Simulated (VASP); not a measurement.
These are PBEsol GGA, VASP's PBE PAW potentials (set 64) (plane waves; VASP) values and carry that method's errors.

A VASP calculation is set up with these files.

**INCAR**
```
# general
SYSTEM =Yb
PREC   =Accurate
ENCUT  =400
LREAL  =.FALSE.
LASPH  =.TRUE.

# electronic loop
EDIFF  =1E-7
NELM   =100
ALGO   =Normal
LMAXMIX=6

# smearing
ISMEAR =-5

# functional
GGA    =PS

# ions
ISIF   =2

# output
LWAVE  =.FALSE.
LCHARG =.TRUE.
LORBIT =11
NEDOS  =601
```

File POSCAR:
```
Yb
3.734150
  0.0000000000   0.7071067702   0.7071067702
  0.7071067702   0.0000000000   0.7071067702
  0.7071067702   0.7071067702   0.0000000000
Yb
1
direct
  0.0000000000   0.0000000000   0.0000000000
```

**KPOINTS**
```
Automatic mesh
0
Gamma
10 10 10
0 0 0
```

POTCAR, in this order: Yb_2 (PBE.64 set). Program: vasp_std.

Output

**OSZICAR**
```
       N       E                     dE             d eps       ncg     rms          rms(c)
DAV:   1     0.134083467224E+01    0.13408E+01   -0.38587E+03   832   0.723E+02
DAV:   2    -0.171704473299E+01   -0.30579E+01   -0.30483E+01   968   0.424E+01
DAV:   3    -0.173448165348E+01   -0.17437E-01   -0.17437E-01  1032   0.350E+00
DAV:   4    -0.173450833945E+01   -0.26686E-04   -0.26686E-04  1080   0.112E-01
DAV:   5    -0.173450837258E+01   -0.33134E-07   -0.33134E-07   944   0.303E-03    0.825E+00
DAV:   6    -0.174273689044E+01   -0.82285E-02   -0.90769E-04   984   0.279E-01    0.495E+00
DAV:   7    -0.174762402045E+01   -0.48871E-02   -0.22366E-03   920   0.434E-01    0.360E-02
DAV:   8    -0.174760609680E+01    0.17924E-04   -0.45416E-05   848   0.662E-02    0.188E-02
DAV:   9    -0.174760533352E+01    0.76327E-06   -0.76675E-06  1016   0.253E-02    0.301E-03
DAV:  10    -0.174760481442E+01    0.51911E-06   -0.15209E-06   808   0.986E-03    0.327E-03
DAV:  11    -0.174760485286E+01   -0.38443E-07   -0.12143E-07   688   0.296E-03
   1 F= -.17476049E+01 E0= -.17476049E+01  d E =0.000000E+00
```

**OUTCAR**
```
------------------------ aborting loop because EDIFF is reached ----------------------------------------
  FORCE on cell =-STRESS in cart. coord.  units (eV):
  Direction    XX          YY          ZZ          XY          YZ          ZX
  --------------------------------------------------------------------------------------
  Total       -0.0126079     -0.0126079     -0.0126079      0.0000000      0.0000000      0.0000000
  in kB       -0.5486465     -0.5486465     -0.5486465      0.0000000      0.0000000      0.0000000
  external PRESSURE =      -0.5486465 kB  Pullay stress =       0.0000000 kB
  volume of cell :       36.82
      direct lattice vectors                 reciprocal lattice vectors
     0.000000000  2.640442746  2.640442746    -0.189362182  0.189362182  0.189362182
     2.640442746  0.000000000  2.640442746     0.189362182 -0.189362182  0.189362182
     2.640442746  2.640442746  0.000000000     0.189362182  0.189362182 -0.189362182
 POSITION                                       TOTAL-FORCE (eV/Angst)
 -----------------------------------------------------------------------------------
      0.00000      0.00000      0.00000         0.000000      0.000000      0.000000
 -----------------------------------------------------------------------------------
    total drift:                               -0.000000      0.000000      0.000000
  FREE ENERGIE OF THE ION-ELECTRON SYSTEM (eV)
  ---------------------------------------------------
  free  energy   TOTEN  =        -1.7476048529 eV

  energy  without entropy=       -1.7476048529  energy(sigma->0) =       -1.74760485

 total charge

# of ion       s       p       d       tot
------------------------------------------
    1        0.502   6.276   0.338   7.116
```
(Selected blocks of OUTCAR.)

The 4f electrons are frozen in the core of the Yb_2 potential, which treats Yb as divalent, so the 4f levels are missing from the bands. The 4f shell of divalent Yb is full and carries no moment.

The crystal is elemental Yb in the fcc structure. It was relaxed first, which changed the volume by -11 %.
